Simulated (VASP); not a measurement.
# CaCrP2O6 (R-3) in VASP: single point with PBEsol+U

Aim: the single point of CaCrP2O6 with PBEsol+U.

Everything below comes from runs of VASP 6.6.1. Logs are shortened: lines on timing, memory, paths and dates and some standing lists are left out, and cuts for length are marked.

## 1. Starting point

Symmetry: R-3, No. 148, trigonal system. The conventional cell has a = 5.018 Å, b = 5.018 Å, c = 16.884 Å, α = 90.00°, β = 90.00°, γ = 120.00°. Ca (site symmetry -3) has 6 O at 2.50 Å as nearest neighbours. Cr (site symmetry -3) has 6 O at 2.19 Å as nearest neighbours. P (site symmetry 3) has 3 O at 1.33 Å as nearest neighbours. O (site symmetry 1) has 1 P at 1.33 Å as nearest neighbours.

The cell was built by a generator and needn't be a form met in nature.

## 2. Single point, PBEsol+U

Input file INCAR:

```
ALGO = Normal
EDIFF = 1E-7
ENCUT = 520
GGA = PS
ISIF = 2
ISMEAR = -1
LASPH = T
LCHARG = F
LDAU = T
LDAUJ = 0 0 0 0
LDAUL = -1 2 -1 -1
LDAUPRINT = 1
LDAUTYPE = 2
LDAUU = 0 4.77 0 0
LMAXMIX = 4
LREAL = F
LWAVE = F
NBANDS = 45
NELM = 150
PREC = Accurate
SIGMA = 0.1
```

Input file KPOINTS:

```
k-points
0
Gamma
  4 4 4
```

Input file POSCAR:

```
CaCrP2O6
1.0
    2.5089830000      4.3456779800      0.0000000000
   -2.5089830000      4.3456779800      0.0000000000
    0.0000000000     -2.8971189800      5.6278881800
Ca Cr P O
1 1 2 6
Direct
    0.0000000000      0.0000000000      0.0000000000
    0.5000000000      0.5000000000      0.5000000000
    0.2432700000      0.2432700000      0.7298100000
    0.7567300000      0.7567300000      0.2701900000
    0.4889000000      0.9623000000      0.7329000000
    0.2817000000      0.4889000000      0.7329000000
    0.9623000000      0.2817000000      0.7329000000
    0.5111000000      0.0377000000      0.2671000000
    0.7183000000      0.5111000000      0.2671000000
    0.0377000000      0.7183000000      0.2671000000
```

Potentials or basis: VASP PAW PBE potentials, release 64 (Ca_sv, Cr_pv, P, O).

Run with:

```console
> cat potpaw_PBE.64/Ca_sv/POTCAR potpaw_PBE.64/Cr_pv/POTCAR potpaw_PBE.64/P/POTCAR potpaw_PBE.64/O/POTCAR > POTCAR
> mpirun -np 1 vasp_std > vasp.out
```

OUTCAR:

```text
EDIFF = 1E-7
   ENCUT = 520
   GGA = PS
   ISIF = 2
   ISMEAR = -1
   LASPH = T
   LREAL = F
   NELM = 150
   PREC = Accurate

 ion  position               nearest neighbor table
   1  0.000  0.000  0.000-   7 2.50  10 2.50   8 2.50   5 2.50   6 2.50   9 2.50
   2  0.500  0.500  0.500-   6 2.19   9 2.19   8 2.19   5 2.19   7 2.19  10 2.19
   3  0.243  0.243  0.730-   6 1.33   7 1.33   5 1.33
   4  0.757  0.757  0.270-   9 1.33  10 1.33   8 1.33
   5  0.489  0.962  0.733-   3 1.33   2 2.19   1 2.50
   6  0.282  0.489  0.733-   3 1.33   2 2.19   1 2.50
   7  0.962  0.282  0.733-   3 1.33   2 2.19   1 2.50
   8  0.511  0.038  0.267-   4 1.33   2 2.19   1 2.50
   9  0.718  0.511  0.267-   4 1.33   2 2.19   1 2.50
  10  0.038  0.718  0.267-   4 1.33   2 2.19   1 2.50

  LATTYP: Found a trigonal (rhomboedric) cell.
 ALAT       =     6.3298060189
 COS(alpha) =     0.6857721810

  Lattice vectors:

 A1 = (   2.5089830000,   1.4485590000,   5.6278881800)
 A2 = (  -2.5089830000,   1.4485590000,   5.6278881800)
 A3 = (   0.0000000000,  -2.8971189800,   5.6278881800)

Analysis of symmetry for initial positions (statically):
=====================================================================
 Subroutine PRICEL returns:
 Original cell was already a primitive cell.

 Routine SETGRP: Setting up the symmetry group for a
 trigonal (rhombohedral) supercell.

 Subroutine GETGRP returns: Found  6 space group operations
 (whereof  6 operations were pure point group operations)
 out of a pool of 12 trial point group operations.

The static configuration has the point symmetry S_6 .

Analysis of symmetry for dynamics (positions and initial velocities):
=====================================================================
 Subroutine PRICEL returns:
 Original cell was already a primitive cell.

 Routine SETGRP: Setting up the symmetry group for a
 trigonal (rhombohedral) supercell.

 Subroutine GETGRP returns: Found  6 space group operations
 (whereof  6 operations were pure point group operations)
 out of a pool of 12 trial point group operations.

The dynamic configuration has the point symmetry S_6 .

 Subroutine INISYM returns: Found  6 space group operations
 (whereof  6 operations are pure point group operations),
 and found     1 'primitive' translations

----------------------------------------------------------------------------------------

                                     Primitive cell

  volume of cell :     122.7243

  direct lattice vectors                    reciprocal lattice vectors
     2.508983000  4.345677980  0.000000000     0.199283933  0.115056846  0.059228855
    -2.508983000  4.345677980  0.000000000    -0.199283933  0.115056846  0.059228855
     0.000000000 -2.897118980  5.627888180     0.000000000  0.000000000  0.177686544

  length of vectors
     5.017959027  5.017959027  6.329804401     0.237613596  0.237613596  0.177686544

  position of ions in fractional coordinates (direct lattice)
     0.000000000  0.000000000  0.000000000
     0.500000000  0.500000000  0.500000000
     0.243270000  0.243270000  0.729810000
     0.756730000  0.756730000  0.270190000
     0.488900000  0.962300000  0.732900000
     0.281700000  0.488900000  0.732900000
     0.962300000  0.281700000  0.732900000
     0.511100000  0.037700000  0.267100000
     0.718300000  0.511100000  0.267100000
     0.037700000  0.718300000  0.267100000

  ion indices of the primitive-cell ions
   primitive index   ion index
                 1           1
                 2           2
                 3           3
                 4           4
                 5           5
                 6           6
                 7           7
                 8           8
                 9           9
                10          10

----------------------------------------------------------------------------------------

 KPOINTS: k-points

Automatic generation of k-mesh.
 Grid dimensions read from file:
 generate k-points for:    4    4    4

 Generating k-lattice:

  Cartesian coordinates                     Fractional coordinates (reciprocal lattice)
     0.049820983  0.028764211  0.014807214     0.250000000  0.000000000  0.000000000
    -0.049820983  0.028764211  0.014807214     0.000000000  0.250000000  0.000000000
     0.000000000  0.000000000  0.044421636     0.000000000  0.000000000  0.250000000

  Length of vectors
     0.059403399  0.059403399  0.044421636

  Shift w.r.t. Gamma in fractional coordinates (k-lattice)
     0.000000000  0.000000000  0.000000000

 Subroutine IBZKPT returns following result:
 ===========================================

 Found     14 irreducible k-points:

 Following reciprocal coordinates:
            Coordinates               Weight
  0.000000  0.000000  0.000000      1.000000
  0.250000  0.000000  0.000000      6.000000
  0.500000  0.000000  0.000000      3.000000
  0.250000  0.250000  0.000000      6.000000
  0.500000  0.250000  0.000000      6.000000
 -0.250000  0.250000 -0.250000      6.000000
 -0.250000  0.250000  0.000000      6.000000
  0.500000  0.500000  0.000000      3.000000
  0.000000  0.000000  0.250000      2.000000
  0.250000  0.000000  0.250000      6.000000
  0.500000  0.000000  0.250000      6.000000
  0.250000  0.250000  0.250000      6.000000
  0.500000  0.250000  0.250000      6.000000
  0.000000  0.000000  0.500000      1.000000
   k-points           NKPTS =     14   k-points in BZ     NKDIM =     14   number of bands    NBANDS=     45
   number of dos      NEDOS =    301   number of ions     NIONS =     10
   total plane-waves  NPLWV =  76800
   dimension x,y,z NGX =    40 NGY =   40 NGZ =   48
   dimension x,y,z NGXF=    80 NGYF=   80 NGZF=   96
   ions per type =               1   1   2   6
   NGX,Y,Z   is equivalent  to a cutoff of  13.25, 13.25, 12.61 a.u.
   NGXF,Y,Z  is equivalent  to a cutoff of  26.50, 26.50, 25.21 a.u.
 SYSTEM =  unknown system
   PREC   = accura    normal or accurate (medium, high low for compatibility)
   ISTART =      0    job   : 0-new  1-cont  2-samecut
   ICHARG =      2    charge: 1-file 2-atom 10-const
   ISPIN  =      1    spin polarized calculation?
   LNONCOLLINEAR =      F non collinear calculations
   LSORBIT =      F    spin-orbit coupling
   LASPH  =      T    aspherical Exc in radial PAW
   ENCUT  =  520.0 eV  38.22 Ry    6.18 a.u.   9.33  9.33 11.77*2*pi/ulx,y,z
   NELM   =    150;   NELMIN=  2; NELMDL= -5     # of ELM steps
   EDIFF  = 0.1E-06   stopping-criterion for ELM
   LREAL  =      F    real-space projection
   EDIFFG = 0.1E-05   stopping-criterion for IOM
   NSW    =      0    number of steps for IOM
   IBRION =     -1    ionic relax: 0-MD 1-quasi-New 2-CG
   NFREE  =      0    steps in history (QN), initial steepest desc. (CG)
   ISIF   =      2    stress and relaxation
   ISYM   =      2    0-nonsym 1-usesym 2-fastsym
   POTIM  = 0.5000    time-step for ionic-motion
   TEBEG  =    0.0;   TEEND  =   0.0 temperature during run
   PSTRESS=    0.0 pullay stress
   NELECT =      68.0000    total number of electrons
   NUPDOWN=      -1.0000    fix difference up-down
   EMIN   =  10.00;   EMAX   =-10.00  energy-range for DOS
   EFERMI =   0.00;   METHOD = LEGACY
   ISMEAR =    -1;   SIGMA  =   0.10  broadening in eV -4-tet -1-fermi 0-gaus
   EFERMI_NEDOS =   21; number of points for ismear=-14 and -15
   IALGO  =     38    algorithm
   IMIX   =      4    mixing-type and parameters
     AMIX     =   0.40;   BMIX     =  1.00
     AMIX_MAG =   1.60;   BMIX_MAG =  1.00
  volume/ion in A,a.u.               =      12.27        82.82
  Fermi-wavevector in a.u.,A,eV,Ry     =   1.344624  2.540971 24.599524  1.808014
  Thomas-Fermi vector in A             =   2.472603
   LORBIT       =      0    0 simple, 1 ext, 2 COOP (PROOUT), +10 PAW based schemes
 LDA+U is selected, type is set to LDAUTYPE =  2
   angular momentum for each species LDAUL =    -1    2   -1   -1
   U (eV)           for each species LDAUU =   0.0  4.8  0.0  0.0
   J (eV)           for each species LDAUJ =   0.0  0.0  0.0  0.0
   GGA     = PS    functional components
   LHFCALC =     F    Hartree Fock is set to
   AEXX    =    0.0000 exact exchange contribution
   IVDW    =     0    specifies the selected vdW correction
   LEPSILON=     F    determine dielectric tensor
   LRPA    =     F    only Hartree local field effects (RPA)
 non-spin polarized calculation
  energy-cutoff  :      520.00
  volume of cell :      122.72
 maximum number of plane-waves:      3332
 NGX is ok and might be reduce to    40
   NGX = 19   NGY = 19   NGZ = 23

atom =   2  type =  2  l = 2

 onsite density matrix

spin component  1

  0.5264  0.2189  0.0000 -0.1926  0.0000
  0.2189  0.2381  0.0000  0.0000 -0.1926
  0.0000  0.0000  0.6882  0.0000 -0.0000
 -0.1926  0.0000  0.0000  0.2381 -0.2189
  0.0000 -0.1926 -0.0000 -0.2189  0.5264

spin component  2

  0.5264  0.2189  0.0000 -0.1926  0.0000
  0.2189  0.2381  0.0000  0.0000 -0.1926
  0.0000  0.0000  0.6882  0.0000 -0.0000
 -0.1926  0.0000  0.0000  0.2381 -0.2189
  0.0000 -0.1926 -0.0000 -0.2189  0.5264

 occupancies and eigenvectors

  o =  0.0570  v = -0.4013  0.8494  0.0000 -0.0127  0.3426  0.0000  0.0000  0.0000  0.0000  0.0000      0.0000  0.0000  0.0000  0.0000  0.0000  0.0000  0.0000  0.0000  0.0000  0.0000
  o =  0.0570  v =  0.0000  0.0000  0.0000  0.0000  0.0000 -0.4013  0.8494  0.0000 -0.0127  0.3426      0.0000  0.0000  0.0000  0.0000  0.0000  0.0000  0.0000  0.0000  0.0000  0.0000
  o =  0.0570  v = -0.3426 -0.0127 -0.0000 -0.8494 -0.4013  0.0000  0.0000  0.0000  0.0000  0.0000      0.0000  0.0000  0.0000  0.0000  0.0000  0.0000  0.0000  0.0000  0.0000  0.0000
  o =  0.0570  v =  0.0000  0.0000  0.0000  0.0000  0.0000 -0.3426 -0.0127 -0.0000 -0.8494 -0.4013      0.0000  0.0000  0.0000  0.0000  0.0000  0.0000  0.0000  0.0000  0.0000  0.0000
  o =  0.6882  v = -0.0000  0.0000 -1.0000  0.0000 -0.0001  0.0000  0.0000  0.0000  0.0000  0.0000      0.0000  0.0000  0.0000  0.0000  0.0000  0.0000  0.0000  0.0000  0.0000  0.0000
  o =  0.6882  v =  0.0000  0.0000  0.0000  0.0000  0.0000 -0.0000  0.0000 -1.0000  0.0000 -0.0001      0.0000  0.0000  0.0000  0.0000  0.0000  0.0000  0.0000  0.0000  0.0000  0.0000
  o =  0.7075  v = -0.6174 -0.5273 -0.0000 -0.0187  0.5834  0.0000  0.0000  0.0000  0.0000  0.0000      0.0000  0.0000  0.0000  0.0000  0.0000  0.0000  0.0000  0.0000  0.0000  0.0000
  o =  0.7075  v =  0.0000  0.0000  0.0000  0.0000  0.0000 -0.6174 -0.5273 -0.0000 -0.0187  0.5834      0.0000  0.0000  0.0000  0.0000  0.0000  0.0000  0.0000  0.0000  0.0000  0.0000
  o =  0.7075  v = -0.5834 -0.0187  0.0000  0.5273 -0.6174  0.0000  0.0000  0.0000  0.0000  0.0000      0.0000  0.0000  0.0000  0.0000  0.0000  0.0000  0.0000  0.0000  0.0000  0.0000
  o =  0.7075  v =  0.0000  0.0000  0.0000  0.0000  0.0000 -0.5834 -0.0187  0.0000  0.5273 -0.6174      0.0000  0.0000  0.0000  0.0000  0.0000  0.0000  0.0000  0.0000  0.0000  0.0000

 number of electron      67.9999998 magnetization

 Free energy of the ion-electron system (eV)
  ---------------------------------------------------
  ext. energy  EPLUGINS =         0.00000000
  ---------------------------------------------------
  free energy    TOTEN  =       -58.83594044 eV

  energy without entropy =      -58.55468548  energy(sigma->0) =      -58.69531296

 E-fermi :   7.1734     XC(G=0): -10.4351

 val. band max:        7.0950605409   @ k =   0.2500   0.0000   0.0000
 cond. band min:       7.1832365404   @ k =  -0.2500   0.2500   0.0000
 fundamental gap:      0.0881759995
 Fermi energy:         7.1734376377

 k-point     1 :       0.0000    0.0000    0.0000
  band No.  band energies     occupation
      1     -35.9728      2.00000
      2     -34.7693      2.00000
      3     -34.5306      2.00000
      4     -34.5306      2.00000
      5     -19.7618      2.00000
      6     -19.5680      2.00000
[... 37 lines left out ...]
     44      11.0313      0.00000
     45      11.0313      0.00000
[... 583 lines left out ...]
      5     -19.7409      2.00000
      6     -19.5916      2.00000
[... 37 lines left out ...]
     44      10.9416      0.00000
     45      10.9417      0.00000

------------------------ aborting loop because EDIFF is reached ----------------------------------------

  FORCE on cell =-STRESS in cart. coord.  units (eV):
  Direction    XX          YY          ZZ          XY          YZ          ZX
  --------------------------------------------------------------------------------------
  -------------------------------------------------------------------------------------
  Total       60.2893973     60.2891739      0.4765369     -0.0000711     -0.0000000      0.0000000
  in kB      787.0835020    787.0805856      6.2212323     -0.0009277     -0.0000004      0.0000000
  external PRESSURE =     526.7951066 kB  Pullay stress =       0.0000000 kB

 VOLUME and BASIS-vectors are now :
 -----------------------------------------------------------------------------
  energy-cutoff  :      520.00
  volume of cell :      122.72
      direct lattice vectors                 reciprocal lattice vectors
     2.508983000  4.345677980  0.000000000     0.199283933  0.115056846  0.059228855
    -2.508983000  4.345677980  0.000000000    -0.199283933  0.115056846  0.059228855
     0.000000000 -2.897118980  5.627888180     0.000000000  0.000000000  0.177686544

 POSITION                                       TOTAL-FORCE (eV/Angst)
 -----------------------------------------------------------------------------------
      0.00000      0.00000      0.00000         0.000000      0.000000     -0.000000
      0.00000      2.89712      2.81394        -0.000000     -0.000000     -0.000000
      0.00000     -0.00000      4.10729         0.000000      0.000000     -0.620277
      0.00000      5.79424      1.52060         0.000000     -0.000000      0.620277
     -1.18775      4.18315      4.12468        14.698094     -1.417361      0.471460
     -0.51986      1.22548      4.12468        -6.121574     13.437579      0.471460
      1.70761      3.28272      4.12468        -8.576520    -12.020218      0.471460
      1.18775      1.61109      1.50321       -14.698094      1.417361     -0.471460
      0.51986      4.56876      1.50321         6.121574    -13.437579     -0.471460
     -1.70761      2.51151      1.50321         8.576520     12.020218     -0.471460
 -----------------------------------------------------------------------------------
    total drift:                               -0.000000      0.000000      0.000000

  FREE ENERGIE OF THE ION-ELECTRON SYSTEM (eV)
  ---------------------------------------------------
  free  energy   TOTEN  =       -58.8359404357 eV

  energy  without entropy=      -58.5546854780  energy(sigma->0) =      -58.69531296
```

Run time: 1.9 min. Hardware: 1 thread of AMD EPYC 9R14 (Zen 4), shared host; peak memory 0.27 GiB.

Results:

```yaml
Free_energy: -58.8359 eV
Pressure: 52.7 GPa
Largest_force: 14.774 eV/Å
Band_gap_on_the_k_mesh: none (metal or under the smearing width)
```

Forces on the atoms (eV/Å):
```
Ca    0.000   0.000   0.000
Cr    0.000   0.000   0.000
P     0.000   0.000  -0.620
P     0.000   0.000   0.620
O    14.698  -1.417   0.471
O    -6.122  13.438   0.471
O    -8.577 -12.020   0.471
O   -14.698   1.417  -0.471
O     6.122 -13.438  -0.471
O     8.577  12.020  -0.471
```

Stress tensor (GPa, compression positive):
```
78.71  0.00  0.00
 0.00 78.71  0.00
 0.00  0.00  0.62
```

Levels at points of the mesh, in eV from the Fermi level:
| k point | band 31 | band 32 | band 33 | band 34 | band 35 | band 36 | band 37 | band 38 |
| --- | --- | --- | --- | --- | --- | --- | --- | --- |
| (0.00, 0.00, 0.00) | -5.97 | -1.57 | -0.13 | -0.13 | -0.09 | 1.28 | 1.68 | 1.68 |
| (0.50, 0.00, 0.00) | -5.84 | -0.22 | -0.18 | -0.15 | 0.24 | 0.65 | 1.23 | 1.63 |
| (0.50, 0.50, 0.00) | -5.72 | -0.32 | -0.21 | -0.20 | 0.25 | 0.81 | 0.93 | 1.65 |
| (0.00, 0.00, 0.50) | -6.16 | -0.49 | -0.15 | -0.10 | -0.10 | 0.57 | 1.69 | 1.69 |

Eigenvalues of the final occupation matrices:
| site | spin | trace | eigenvalues |
| --- | --- | --- | --- |
| site 2 d | 1 | 2.22 | 0.06 0.06 0.69 0.71 0.71 |
| site 2 d | 2 | 2.22 | 0.06 0.06 0.69 0.71 0.71 |

Caveat: the k mesh is coarse (spacing up to 0.37 Å⁻¹), so the values aren't converged; the pressure on the cell as given is tens of GPa; the PAW data sets were made with another functional, which shifts forces and pressure a little; the run has no spin polarisation; U without spin polarisation on a metal has little footing. Spin polarisation is off, so any magnetic state and its effect on volume and gap are missing.
